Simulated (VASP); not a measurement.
Given:

```
CELL_PARAMETERS angstrom
      3.70421     0.00000     0.00000
     -1.85210     3.20794     0.00000
      0.00000     0.00000     6.00264
ATOMIC_POSITIONS crystal
  Gd 0.33333 0.66667 0.25000
  Gd 0.66667 0.33333 0.75000
```

Method: PBEsol GGA, VASP's PBE PAW potentials (set 64) (plane waves; VASP). Numerical set-up: 300 eV cut-off, 14×14×7 Γ-centred mesh, first-order Methfessel-Paxton smearing of 0.27 eV, potentials Gd.

At this cut-off the stress carries a Pulay error, which pulls relaxed volumes low. The run has a spin-polarised start.

### Question
Predict the cell moment, energy per atom (σ→0), pressure, band gap (on the k-mesh) with the smallest direct gap where there is one.

### Answer

```yaml
band gap (on the k-mesh): none (metal, semimetal or under 0.01 eV)
cell_moment: 15.22 μB
energy per atom (σ→0): -11.901 eV/atom
pressure: -5.15 GPa
```

### Question
Give the moment on each site (PAW-sphere projection).

### Answer

```
site  moment (μB)
----  -----------
Gd1          6.99
Gd2          6.99
```

The absolute energy has meaning only against runs of the same code, potentials and settings.

The structure comes from a computed database's Gd entry; how it stands against other phases isn't given here. The cell was not relaxed at this level.
